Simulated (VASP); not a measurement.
Level of theory: LDA (Ceperley-Alder, Perdew-Zunger), VASP's LDA PAW potentials (set 64) (plane waves; VASP).

A VASP calculation is set up with these files.

POSCAR:
```
MoIr
1
    4.3907400220     0.0000000000     0.0000000000
    0.0000000000     2.7405180833     0.0000000000
    0.0000000000     0.0000000000     4.7723992721
Ir Mo
2 2
Direct
  0.2500000000   0.5000000000   0.6757528366
  0.7500000000   0.5000000000   0.3242471634
  0.2500000000   0.0000000000   0.1705966184
  0.7500000000   0.0000000000   0.8294033816
```

KPOINTS:
```
k-points along high-symmetry lines
7
Line-mode
Reciprocal
  0.000000   0.000000   0.000000 ! GAMMA
  0.500000   0.000000   0.000000 ! X

  0.500000   0.000000   0.000000 ! X
  0.500000   0.500000   0.000000 ! S

  0.500000   0.500000   0.000000 ! S
  0.000000   0.500000   0.000000 ! Y

  0.000000   0.500000   0.000000 ! Y
  0.000000   0.000000   0.000000 ! GAMMA

  0.000000   0.000000   0.000000 ! GAMMA
  0.000000   0.000000   0.500000 ! Z

  0.000000   0.000000   0.500000 ! Z
  0.500000   0.000000   0.500000 ! U

  0.500000   0.000000   0.500000 ! U
  0.500000   0.500000   0.500000 ! R

  0.500000   0.500000   0.500000 ! R
  0.000000   0.500000   0.500000 ! T

  0.000000   0.500000   0.500000 ! T
  0.000000   0.000000   0.500000 ! Z

  0.500000   0.000000   0.000000 ! X
  0.500000   0.000000   0.500000 ! U

  0.000000   0.500000   0.000000 ! Y
  0.000000   0.500000   0.500000 ! T

  0.500000   0.500000   0.000000 ! S
  0.500000   0.500000   0.500000 ! R
```

INCAR:
```
ALGO=Normal
EDIFF=1E-7
ENCUT=400
ICHARG=11
ISMEAR=0
LASPH=.TRUE.
LCHARG=.FALSE.
LMAXMIX=6
LORBIT=11
LREAL=.FALSE.
LWAVE=.FALSE.
NELM=100
PREC=Accurate
SIGMA=0.05
SYSTEM=MoIr
```

POTCAR, in this order: Ir Mo_sv (LDA.64 set). Program: vasp_std. Read from the step before: CHGCAR.

Output

OUTCAR:
```
 ion  position               nearest neighbor table
   1  0.250  0.500  0.676-   4 2.69   4 2.69   4 2.69   4 2.69   3 2.73   3 2.73   2 2.76   2 2.76
                             3 2.77   3 2.77
   2  0.750  0.500  0.324-   3 2.69   3 2.69   3 2.69   3 2.69   4 2.73   4 2.73   1 2.76   1 2.76
                             4 2.77   4 2.77
   3  0.250  0.000  0.171-   2 2.69   2 2.69   2 2.69   2 2.69   1 2.73   1 2.73   4 2.73   4 2.73
                             1 2.77   1 2.77
   4  0.750  0.000  0.829-   1 2.69   1 2.69   1 2.69   1 2.69   2 2.73   2 2.73   3 2.73   3 2.73
                             2 2.77   2 2.77
  LATTYP: Found a simple orthorhombic cell.
 ALAT       =     2.7405180833
 B/A-ratio  =     1.6021569238
 C/A-ratio  =     1.7414222884
 Subroutine PRICEL returns:
 Original cell was already a primitive cell.
 Subroutine GETGRP returns: Found  8 space group operations
The static configuration has the point symmetry C_2h.
 The point group associated with its full space group is D_2h.
The dynamic configuration has the point symmetry C_2h.
 Subroutine INISYM returns: Found  8 space group operations
   k-points           NKPTS =     84   k-points in BZ     NKDIM =     84   number of bands    NBANDS=     27
   number of dos      NEDOS =    301   number of ions     NIONS =      4
   total plane-waves  NPLWV =  17280
   dimension x,y,z NGX =    30 NGY =   18 NGZ =   32
   dimension x,y,z NGXF=    60 NGYF=   36 NGZF=   64
   ions per type =               2   2
   PREC   = accura    normal or accurate (medium, high low for compatibility)
   ISTART =      0    job   : 0-new  1-cont  2-samecut
   ICHARG =     11    charge: 1-file 2-atom 10-const
   ISPIN  =      1    spin polarized calculation?
   LNONCOLLINEAR =      F non collinear calculations
   LSORBIT =      F    spin-orbit coupling
   INIWAV =      1    electr: 0-lowe 1-rand  2-diag
   ENCUT  =  400.0 eV  29.40 Ry    5.42 a.u.   7.16  4.47  7.78*2*pi/ulx,y,z
   NELM   =    100;   NELMIN=  2; NELMDL= -5     # of ELM steps
   EDIFF  = 0.1E-06   stopping-criterion for ELM
   LREAL  =      F    real-space projection
   NLSPLINE    = F    spline interpolate recip. space projectors
   LMAXMIX     =    6 max onsite mixed and CHGCAR
   VOSKOWN=      0    Vosko Wilk Nusair interpolation
   EDIFFG = 0.1E-05   stopping-criterion for IOM
   NSW    =      0    number of steps for IOM
   NBLOCK =      1;   KBLOCK =      1    inner block; outer block
   IBRION =     -1    ionic relax: 0-MD 1-quasi-New 2-CG
   NFREE  =      0    steps in history (QN), initial steepest desc. (CG)
   ISIF   =      2    stress and relaxation
   ISYM   =      2    0-nonsym 1-usesym 2-fastsym
   TEIN   =    0.0    initial temperature
   TEBEG  =    0.0;   TEEND  =   0.0 temperature during run
   SMASS  =  -3.00    Nose mass-parameter (am)
   PSTRESS=    0.0 pullay stress
   NELECT =      46.0000    total number of electrons
   EFERMI =   0.00;   METHOD = LEGACY
   ISMEAR =     0;   SIGMA  =   0.05  broadening in eV -4-tet -1-fermi 0-gaus
   IALGO  =     38    algorithm
   LDIAG  =      T    sub-space diagonalisation (order eigenvalues)
   IMIX   =      4    mixing-type and parameters
     AMIX     =   0.40;   BMIX     =  1.00
     AMIX_MAG =   1.60;   BMIX_MAG =  1.00
     AMIN     =   0.10
   GGA     = CA    functional components
   VOSKOWN =     0    Vosko Wilk Nusair interpolation
   LHFCALC =     F    Hartree Fock is set to
   LHFONE  =     F    Hartree Fock one center treatment
   AEXX    =    0.0000 exact exchange contribution
   IVDW    =     0    specifies the selected vdW correction
   LEPSILON=     F    determine dielectric tensor
   LRPA    =     F    only Hartree local field effects (RPA)
  energy-cutoff  :      400.00
  volume of cell :       57.43
      direct lattice vectors                 reciprocal lattice vectors
     4.390740022  0.000000000  0.000000000     0.227752041  0.000000000  0.000000000
     0.000000000  2.740518083  0.000000000     0.000000000  0.364894509  0.000000000
     0.000000000  0.000000000  4.772399272     0.000000000  0.000000000  0.209538210
 k-point     1 :   0.0000 0.0000 0.0000  plane waves:    1045
...
```

### OSZICAR
```
       N       E                     dE             d eps       ncg     rms          rms(c)
DAV:   1     0.504420748944E+03    0.50442E+03   -0.22618E+04  4672   0.146E+03
DAV:   2    -0.162452849109E+02   -0.52067E+03   -0.50841E+03  4557   0.531E+02
DAV:   3    -0.452326834538E+02   -0.28987E+02   -0.27254E+02  6251   0.114E+02
DAV:   4    -0.461287091383E+02   -0.89603E+00   -0.88187E+00  5495   0.205E+01
DAV:   5    -0.461600777454E+02   -0.31369E-01   -0.31274E-01  5935   0.357E+00
DAV:   6    -0.461609990642E+02   -0.92132E-03   -0.91950E-03  6024   0.555E-01
DAV:   7    -0.461610347215E+02   -0.35657E-04   -0.35632E-04  5988   0.855E-02
DAV:   8    -0.461610373840E+02   -0.26626E-05   -0.26616E-05  5923   0.144E-02
DAV:   9    -0.461610377879E+02   -0.40383E-06   -0.40406E-06  4283   0.219E-03
DAV:  10    -0.461610378602E+02   -0.72339E-07   -0.70707E-07  3383   0.660E-04
   1 F= -.46161038E+02 E0= -.46159598E+02  d E =-.288060E-02
```

OUTCAR:
```
 val. band max:       11.7865167365   @ k =   0.1667   0.0000   0.5000

 cond. band min:      11.8203060715   @ k =   0.1667   0.0000   0.0000



 k-point     1 :       0.0000    0.0000    0.0000
  band No.  band energies     occupation
      1     -48.9520      2.00000
      2     -48.8342      2.00000
      3     -23.4884      2.00000
      4     -23.3793      2.00000
      5     -23.0898      2.00000
      6     -22.8949      2.00000
      7     -22.7414      2.00000
      8     -22.6526      2.00000
      9       2.5268      2.00000
     10       4.7678      2.00000
     11       5.2489      2.00000
     12       5.8326      2.00000
     13       5.8769      2.00000
     14       8.7430      2.00000
     15       8.9968      2.00000
     16       9.1023      2.00000
     17       9.2193      2.00000
     18       9.8068      2.00000
     19       9.9131      2.00000
     20      10.1598      2.00000
     21      10.3126      2.00000
     22      10.4861      2.00000
     23      10.7316      2.00000
     24      11.2769      2.00000
     25      12.6706      0.00000
     26      13.8683      0.00000
     27      14.3852      0.00000

 k-point     2 :       0.0833    0.0000    0.0000
  band No.  band energies     occupation
      1     -48.9499      2.00000
      2     -48.8361      2.00000
      3     -23.4913      2.00000
      4     -23.3823      2.00000
      5     -23.0831      2.00000
      6     -22.8987      2.00000
      7     -22.7400      2.00000
      8     -22.6543      2.00000
      9       2.6054      2.00000
     10       4.7454      2.00000
     11       5.2847      2.00000
     12       5.5610      2.00000
     13       6.2550      2.00000
     14       8.7819      2.00000
     15       8.7999      2.00000
     16       9.0627      2.00000
     17       9.2274      2.00000
     18       9.3895      2.00000
     19       9.8762      2.00000
     20      10.2095      2.00000
     21      10.4036      2.00000
     22      10.6218      2.00000
...
```

The density is held fixed in this step, so its total energy and stress have no physical meaning. Unless said otherwise, spin-orbit coupling is left out, though it shifts the bands of the heavy elements here.

The structure comes from a measured MoIr entry (Pmma) of the Crystallography Open Database, whose conditions weren't checked. It was relaxed first.
